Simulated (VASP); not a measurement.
These are LDA (Ceperley-Alder, Perdew-Zunger), VASP's LDA PAW potentials (set 64) (plane waves; VASP 6.6.1) values and carry that method's errors.

A VASP calculation is set up with these files.

File POSCAR:
```
Cr
1.0
  2.8800000000   0.0000000000   0.0000000000
  0.0000000000   2.8800000000   0.0000000000
  0.0000000000   0.0000000000   2.8800000000
Cr
2
direct
  0.0000000000   0.0000000000   0.0000000000
  0.5000000000   0.5000000000   0.5000000000
```

### KPOINTS
```
Automatic mesh
0
Gamma
11 11 11
0 0 0
```

**INCAR**
```
SYSTEM = Cr
PREC = Accurate
ENCUT = 400
EDIFF = 1E-6
NELM = 100
ALGO = Normal
LREAL = .FALSE.
LASPH = .TRUE.
ISMEAR = 1
SIGMA = 0.1
LMAXMIX = 4
ISPIN = 2
MAGMOM = 1.5 -1.5
LORBIT = 10
LWAVE = .FALSE.
LCHARG = .FALSE.
IBRION = 2
ISIF = 3
NSW = 60
EDIFFG = -0.01
```

POTCAR, in this order: Cr_pv (LDA.64 set). Program: vasp_std.

The run wrote:

File OSZICAR:
```
       N       E                     dE             d eps       ncg     rms          rms(c)
DAV:   1     0.194340238614E+03    0.19434E+03   -0.12529E+04  3608   0.152E+03
DAV:   2    -0.172621557847E+02   -0.21160E+03   -0.20991E+03  3904   0.450E+02
DAV:   3    -0.243068562091E+02   -0.70447E+01   -0.68822E+01  4544   0.923E+01
DAV:   4    -0.244111142347E+02   -0.10426E+00   -0.10331E+00  4672   0.111E+01
DAV:   5    -0.244131660845E+02   -0.20518E-02   -0.20516E-02  4912   0.115E+00    0.165E+01
DAV:   6    -0.211206805819E+02    0.32925E+01   -0.21308E+01  3920   0.545E+01    0.376E+00
DAV:   7    -0.211029010279E+02    0.17780E-01   -0.28066E-01  4032   0.682E+00    0.220E+00
DAV:   8    -0.210924830271E+02    0.10418E-01   -0.15014E-02  4872   0.180E+00    0.943E-01
DAV:   9    -0.210806769750E+02    0.11806E-01   -0.16791E-02  4664   0.148E+00    0.175E-01
DAV:  10    -0.210811533511E+02   -0.47638E-03   -0.21310E-03  4248   0.292E-01    0.135E-01
DAV:  11    -0.210814586611E+02   -0.30531E-03   -0.27262E-03  4968   0.409E-01    0.107E-01
DAV:  12    -0.210816439977E+02   -0.18534E-03   -0.15719E-03  4896   0.275E-01    0.887E-02
DAV:  13    -0.210822220672E+02   -0.57807E-03   -0.35588E-02  4800   0.138E+00    0.794E-02
DAV:  14    -0.210823890282E+02   -0.16696E-03   -0.39172E-03  4640   0.456E-01    0.637E-02
DAV:  15    -0.210828165802E+02   -0.42755E-03   -0.85975E-02  4832   0.219E+00    0.666E-02
DAV:  16    -0.210829984415E+02   -0.18186E-03   -0.70140E-03  4592   0.650E-01    0.486E-02
DAV:  17    -0.210829055910E+02    0.92851E-04   -0.62813E-03  4768   0.723E-01    0.429E-02
DAV:  18    -0.210829256395E+02   -0.20048E-04   -0.14162E-04  4720   0.118E-01    0.408E-02
DAV:  19    -0.210831476588E+02   -0.22202E-03   -0.74952E-02  4864   0.221E+00    0.590E-02
DAV:  20    -0.210831929428E+02   -0.45284E-04   -0.30372E-02  4896   0.149E+00    0.643E-02
DAV:  21    -0.210819935300E+02    0.11994E-02   -0.54643E-01  4864   0.678E+00    0.130E-01
DAV:  22    -0.210830945166E+02   -0.11010E-02   -0.29516E-01  4816   0.420E+00    0.660E-02
DAV:  23    -0.210832330199E+02   -0.13850E-03   -0.81793E-03  4640   0.775E-01    0.273E-02
DAV:  24    -0.210832557766E+02   -0.22757E-04   -0.18164E-03  5168   0.355E-01    0.132E-02
DAV:  25    -0.210832596665E+02   -0.38899E-05   -0.88711E-04  5120   0.240E-01    0.954E-03
DAV:  26    -0.210832627623E+02   -0.30958E-05   -0.37011E-04  4800   0.212E-01    0.368E-03
DAV:  27    -0.210832631065E+02   -0.34417E-06   -0.28511E-05  3888   0.488E-02    0.313E-03
DAV:  28    -0.210832630619E+02    0.44549E-07   -0.93388E-06  3248   0.325E-02
   1 F= -.21083263E+02 E0= -.21082864E+02  d E =-.210833E+02  mag=    -0.0000
       N       E                     dE             d eps       ncg     rms          rms(c)
DAV:   1    -0.463585310958E+02   -0.25275E+02   -0.57096E+02  3584   0.330E+02    0.554E+01
DAV:   2    -0.218400398186E+02    0.24518E+02   -0.94753E+01  3632   0.147E+02    0.122E+01
DAV:   3    -0.207516916515E+02    0.10883E+01   -0.66228E+00  3776   0.272E+01    0.945E+00
DAV:   4    -0.204858012923E+02    0.26589E+00   -0.73812E-01  3600   0.126E+01    0.200E+00
DAV:   5    -0.204484168486E+02    0.37384E-01   -0.17820E-01  3984   0.437E+00    0.405E-01
DAV:   6    -0.204478004765E+02    0.61637E-03   -0.72807E-03  5472   0.762E-01    0.256E-01
DAV:   7    -0.204475088158E+02    0.29166E-03   -0.10469E-03  3968   0.319E-01    0.448E-02
DAV:   8    -0.204475173626E+02   -0.85468E-05   -0.22643E-05  3952   0.501E-02    0.301E-02
DAV:   9    -0.204475071845E+02    0.10178E-04   -0.42447E-05  3744   0.727E-02    0.154E-02
DAV:  10    -0.204475071329E+02    0.51574E-07   -0.69433E-07  1872   0.123E-02
   2 F= -.20447507E+02 E0= -.20447194E+02  d E =0.635756E+00  mag=     0.0000
       N       E                     dE             d eps       ncg     rms          rms(c)
DAV:   1    -0.343001869059E+02   -0.13853E+02   -0.32303E+02  3760   0.303E+02    0.263E+01
DAV:   2    -0.216522163033E+02    0.12648E+02   -0.81321E+01  3968   0.952E+01    0.452E+00
DAV:   3    -0.213987823641E+02    0.25343E+00   -0.81352E-01  3648   0.101E+01    0.320E+00
DAV:   4    -0.212802552023E+02    0.11853E+00   -0.17126E-01  3920   0.393E+00    0.468E-01
DAV:   5    -0.212797026289E+02    0.55257E-03   -0.72272E-03  5056   0.831E-01    0.390E-01
DAV:   6    -0.212808146089E+02   -0.11120E-02   -0.14503E-03  4256   0.558E-01    0.477E-01
DAV:   7    -0.212793257226E+02    0.14889E-02   -0.65817E-04  3632   0.396E-01    0.147E-02
DAV:   8    -0.212793269944E+02   -0.12718E-05   -0.14302E-05  4784   0.363E-02    0.136E-02
DAV:   9    -0.212793269923E+02    0.20486E-08   -0.27322E-07  1968   0.329E-03
   3 F= -.21279327E+02 E0= -.21278730E+02  d E =-.196064E+00  mag=    -0.0000
       N       E                     dE             d eps       ncg     rms          rms(c)
DAV:   1    -0.212892209382E+02   -0.98939E-02   -0.20622E-01  3696   0.691E+00    0.769E-01
DAV:   2    -0.212804010658E+02    0.88199E-02   -0.56028E-02  3776   0.273E+00    0.127E-01
DAV:   3    -0.212802120877E+02    0.18898E-03   -0.45983E-04  3696   0.268E-01    0.762E-02
DAV:   4    -0.212801198539E+02    0.92234E-04   -0.14364E-04  3744   0.138E-01    0.129E-02
DAV:   5    -0.212801182865E+02    0.15674E-05   -0.27065E-05  3904   0.644E-02    0.770E-03
DAV:   6    -0.212801177609E+02    0.52558E-06   -0.51575E-06  3808   0.241E-02
   4 F= -.21280118E+02 E0= -.21279506E+02  d E =-.196855E+00  mag=    -0.0000
       N       E                     dE             d eps       ncg     rms          rms(c)
DAV:   1    -0.212816684762E+02   -0.15502E-02   -0.34179E-02  3696   0.282E+00    0.316E-01
DAV:   2    -0.212801933520E+02    0.14751E-02   -0.95214E-03  3776   0.112E+00    0.516E-02
DAV:   3    -0.212801607199E+02    0.32632E-04   -0.84693E-05  3648   0.119E-01    0.308E-02
DAV:   4    -0.212801454066E+02    0.15313E-04   -0.24371E-05  3760   0.568E-02    0.541E-03
DAV:   5    -0.212801451423E+02    0.26434E-06   -0.48452E-06  3744   0.270E-02
   5 F= -.21280145E+02 E0= -.21279527E+02  d E =-.196882E+00  mag=    -0.0000
       N       E                     dE             d eps       ncg     rms          rms(c)
DAV:   1    -0.212833985694E+02   -0.32532E-02   -0.74717E-02  3696   0.418E+00    0.468E-01
DAV:   2    -0.212801508465E+02    0.32477E-02   -0.21439E-02  3776   0.168E+00    0.766E-02
DAV:   3    -0.212800771868E+02    0.73660E-04   -0.21158E-04  3616   0.191E-01    0.452E-02
DAV:   4    -0.212800445869E+02    0.32600E-04   -0.54194E-05  3744   0.856E-02    0.813E-03
DAV:   5    -0.212800438279E+02    0.75904E-06   -0.99819E-06  3984   0.382E-02
   6 F= -.21280044E+02 E0= -.21279436E+02  d E =0.101314E-03  mag=    -0.0000
       N       E                     dE             d eps       ncg     rms          rms(c)
DAV:   1    -0.212818279435E+02   -0.17834E-02   -0.37348E-02  3696   0.295E+00    0.331E-01
DAV:   2    -0.212802053036E+02    0.16226E-02   -0.10508E-02  3776   0.118E+00    0.540E-02
DAV:   3    -0.212801707982E+02    0.34505E-04   -0.92948E-05  3648   0.124E-01    0.322E-02
DAV:   4    -0.212801545921E+02    0.16206E-04   -0.26196E-05  3744   0.592E-02    0.569E-03
DAV:   5    -0.212801541848E+02    0.40726E-06   -0.26410E-06  2992   0.199E-02
   7 F= -.21280154E+02 E0= -.21279539E+02  d E =-.904252E-05  mag=     0.0000
```

File OUTCAR:
```
------------------------ aborting loop because EDIFF is reached ----------------------------------------
  FORCE on cell =-STRESS in cart. coord.  units (eV):
  Direction    XX          YY          ZZ          XY          YZ          ZX
  --------------------------------------------------------------------------------------
  Total       -0.0107309     -0.0107309     -0.0107309      0.0000000     -0.0000000      0.0000000
  in kB       -0.7957125     -0.7957125     -0.7957125      0.0000000     -0.0000000      0.0000000
  external PRESSURE =      -0.7957125 kB  Pullay stress =       0.0000000 kB
  volume of cell :       21.61
      direct lattice vectors                 reciprocal lattice vectors
     2.785249887 -0.000000000  0.000000000     0.359034213  0.000000000 -0.000000000
    -0.000000000  2.785249887 -0.000000000     0.000000000  0.359034213  0.000000000
     0.000000000 -0.000000000  2.785249887    -0.000000000  0.000000000  0.359034213
 POSITION                                       TOTAL-FORCE (eV/Angst)
 -----------------------------------------------------------------------------------
     -0.00000      0.00000      0.00000         0.000000      0.000000      0.000000
      1.39262      1.39262      1.39262        -0.000000     -0.000000     -0.000000
 -----------------------------------------------------------------------------------
    total drift:                               -0.000000      0.000000     -0.000000
  FREE ENERGIE OF THE ION-ELECTRON SYSTEM (eV)
  ---------------------------------------------------
  free  energy   TOTEN  =       -21.2801541848 eV

  energy  without entropy=      -21.2783076058  energy(sigma->0) =      -21.27953866

 total charge

# of ion       s       p       d       tot
------------------------------------------
    1        0.450   6.445   4.319  11.214
    2        0.450   6.445   4.319  11.214
--------------------------------------------------
tot          0.900  12.890   8.638  22.427

 magnetization (x)

# of ion       s       p       d       tot
------------------------------------------
    1        0.000  -0.000   0.000   0.000
    2       -0.000   0.000  -0.000  -0.000
--------------------------------------------------
tot          0.000   0.000   0.000   0.000

 reached required accuracy - stopping structural energy minimisation
```
(Selected blocks of OUTCAR.)

**CONTCAR**
```
Cr
   1.00000000000000
     2.7852498867580833   -0.0000000000000000    0.0000000000000000
    -0.0000000000000000    2.7852498867580833   -0.0000000000000000
     0.0000000000000000   -0.0000000000000000    2.7852498867580833
  Cr
     2
Direct
     0.0000000000000000    0.0000000000000000    0.0000000000000000
     0.5000000000000000    0.5000000000000000    0.5000000000000000
```

### OUTCAR
```
 val. band max:       11.7307804202   @ k =   0.3636   0.0909   0.0909

 cond. band min:      11.7537745164   @ k =   0.1818   0.1818   0.0909


 Fermi energy:        11.7521552786

 spin component 1

 k-point     1 :       0.0000    0.0000    0.0000
  band No.  band energies     occupation
      1     -31.2501      1.00000
      2     -31.2501      1.00000
      3     -31.2501      1.00000
      4     -30.4598      1.00000
      5     -30.4598      1.00000
      6     -30.4598      1.00000
      7       3.7673      1.00000
      8       6.9957      1.00000
      9       6.9957      1.00000
     10      10.7689      1.00000
     11      10.7689      1.00000
     12      10.7689      1.00000
     13      12.9576     -0.00000
     14      12.9576     -0.00000
     15      14.4886      0.00000
     16      14.4886      0.00000

 k-point     2 :       0.0909    0.0000    0.0000
  band No.  band energies     occupation
      1     -31.2519      1.00000
      2     -31.2332      1.00000
      3     -31.2332      1.00000
      4     -30.4940      1.00000
      5     -30.4742      1.00000
      6     -30.4742      1.00000
      7       3.9608      1.00000
      8       7.0965      1.00000
      9       7.1169      1.00000
     10      10.7605      1.00000
     11      10.7605      1.00000
     12      10.8364      1.00000
     13      12.8140     -0.00000
     14      13.0120     -0.00000
     15      14.2292      0.00000
     16      14.2292      0.00000

 k-point     3 :       0.1818    0.0000    0.0000
  band No.  band energies     occupation
      1     -31.2519      1.00000
      2     -31.1839      1.00000
      3     -31.1839      1.00000
      4     -30.5908      1.00000
      5     -30.5182      1.00000
      6     -30.5182      1.00000
      7       4.5196      1.00000
      8       7.3947      1.00000
      9       7.4410      1.00000
     10      10.7503      1.00000
     11      10.7503      1.00000
...
```

Energy and stress use the plane-wave basis of the starting cell.

The crystal is bcc Cr, started with antiferromagnetic moments of ±1.5 μB. This run relaxes it, and the moments vanish: the final cell and energy are those of a non-magnetic state. Symmetry was kept, so distortions that lower it aren't found.
